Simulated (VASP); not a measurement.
A convergence study with VASP on GaP (zinc blende): one setting is varied, all else stays as given below, so the limit is that of these other settings. ε∞ is the independent-particle value.

```
GaP
1.0
    0.00000     2.72500     2.72500
    2.72500     0.00000     2.72500
    2.72500     2.72500     0.00000
Ga P
1 1
Direct
  0.00000   0.00000   0.00000
  0.25000   0.25000   0.25000
```

These are LDA (Ceperley-Alder, Perdew-Zunger), VASP's LDA PAW potentials (set 64) (plane waves; VASP) values and carry that method's errors. The Γ-centred k-mesh is also too coarse for a converged ε∞ and overestimates it, so the rows show the convergence with the number of bands, not the LDA value of GaP. The tightest run used: 550 eV cut-off, 7×7×7 Γ-centred mesh, Gaussian smearing of 0.050 eV, potentials Ga_d P.

Q: The settings run are NBANDS = 10; NBANDS = 11; NBANDS = 13; NBANDS = 17; NBANDS = 25; NBANDS = 41; NBANDS = 73; NBANDS = 137. From which on does the mean ε∞ stay within 0.1  of the tightest run?

A: From NBANDS = 17 on: it is off by 0.06 there and by no more than 0.1 in any finer run, while NBANDS = 13 is off by 0.23.
| setting | mean ε∞ | bands | difference judged () |
|---|---|---|---|
| NBANDS = 10 | 10.57 | 10 | 2.81 |
| NBANDS = 11 | 12.12 | 11 | 1.26 |
| NBANDS = 13 | 13.15 | 13 | 0.23 |
| NBANDS = 17 | 13.33 | 17 | 0.06 |
| NBANDS = 25 | 13.35 | 25 | 0.03 |
| NBANDS = 41 | 13.36 | 41 | 0.02 |
| NBANDS = 73 | 13.37 | 73 | 0.01 |
| NBANDS = 137 | 13.38 | 137 | 0.00 |

Left out are rungs that failed or repeat a setting and relaxations that didn't move; long series are thinned to 24 rows.

The compound is GaP in the zinc blende structure. The cell was not relaxed at this level.
